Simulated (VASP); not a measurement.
All values below come from PBE GGA, VASP's PBE PAW potentials (set 64) (plane waves; VASP 6.6.1).

The input files of a VASP run:

### KPOINTS
```
Automatic mesh
0
Gamma
12 12 12
0 0 0
```

**INCAR**
```
ADDGRID = T
ALGO = Normal
EDIFF = 1E-6
ENCUT = 400
GGA = PE
ISIF = 2
ISMEAR = 1
LASPH = T
LCHARG = F
LMAXMIX = 4
LREAL = F
LWAVE = F
NELM = 100
PREC = Accurate
SIGMA = 0.1
SYSTEM = Sn
```

### POSCAR
```
Sn
2.99930
 -1.0000000000   0.9434201314   0.5175534291
  1.0000000000  -0.9434201314   0.5175534291
  1.0000000000   0.9434201314  -0.5175534291
Sn
2
Direct
  0.2500000000   0.7500000000   0.5000000000
  0.0000000000   0.0092900000   0.0092900000
```

POTCAR, in this order: Sn_d (PBE.64 set). Program: vasp_std.

The resulting files:

### OSZICAR
```
       N       E                     dE             d eps       ncg     rms          rms(c)
DAV:   1     0.186878828472E+03    0.18688E+03   -0.13121E+04 17204   0.212E+03
DAV:   2     0.869091610776E+01   -0.17819E+03   -0.17614E+03 17186   0.408E+02
DAV:   3    -0.708645114009E+01   -0.15777E+02   -0.15613E+02 19682   0.130E+02
DAV:   4    -0.753001146936E+01   -0.44356E+00   -0.44196E+00 19706   0.240E+01
DAV:   5    -0.754650638587E+01   -0.16495E-01   -0.16494E-01 23044   0.414E+00    0.253E+00
DAV:   6    -0.752773263661E+01    0.18774E-01   -0.34278E-02 22360   0.297E+00    0.142E+00
DAV:   7    -0.752225471654E+01    0.54779E-02   -0.22353E-02 22202   0.234E+00    0.170E-01
DAV:   8    -0.752214311921E+01    0.11160E-03   -0.21620E-03 19908   0.699E-01    0.347E-02
DAV:   9    -0.752215152731E+01   -0.84081E-05   -0.62509E-05 21198   0.840E-02    0.132E-02
DAV:  10    -0.752214957858E+01    0.19487E-05   -0.74230E-06 20410   0.391E-02    0.227E-03
DAV:  11    -0.752214962092E+01   -0.42342E-07   -0.35669E-07  9172   0.846E-03
   1 F= -.75221496E+01 E0= -.75221871E+01  d E =0.112340E-03
```

**OUTCAR**
```
------------------------ aborting loop because EDIFF is reached ----------------------------------------
  FORCE on cell =-STRESS in cart. coord.  units (eV):
  Direction    XX          YY          ZZ          XY          YZ          ZX
  --------------------------------------------------------------------------------------
  Total        0.1299116      2.5690908      1.7552280      0.0000000      0.0000000      0.0332131
  in kB        3.9498313     78.1106048     53.3659293      0.0000000      0.0000000      1.0098099
  external PRESSURE =      45.1421218 kB  Pullay stress =       0.0000000 kB
  volume of cell :       52.70
      direct lattice vectors                 reciprocal lattice vectors
    -2.999300000  2.829600000  1.552298000     0.000000000  0.176703421  0.322103101
     2.999300000 -2.829600000  1.552298000     0.166705565  0.000000000  0.322103101
     2.999300000  2.829600000 -1.552298000     0.166705565  0.176703421  0.000000000
 POSITION                                       TOTAL-FORCE (eV/Angst)
 -----------------------------------------------------------------------------------
      2.99930     -0.00000      0.77615         0.135858      0.000000     -0.165632
      0.05573      0.00000      0.00000        -0.135858     -0.000000      0.165632
 -----------------------------------------------------------------------------------
    total drift:                               -0.000001     -0.000000      0.000000
  FREE ENERGIE OF THE ION-ELECTRON SYSTEM (eV)
  ---------------------------------------------------
  free  energy   TOTEN  =        -7.5221496209 eV

  energy  without entropy=       -7.5222619613  energy(sigma->0) =       -7.52218707
```
(Selected blocks of OUTCAR.)

The crystal is Sn in a distorted beta structure: the cell is strained so that its two in-plane axes differ, and one atom is shifted off its ideal site along x, which lowers the symmetry to C2/m. The forces and the uneven stress therefore aren't those of ideal beta-Sn. Neither cell nor atoms were relaxed. The run is one of a series of settings (ADDGRID = .TRUE. against the base run), some of them coarse on purpose.
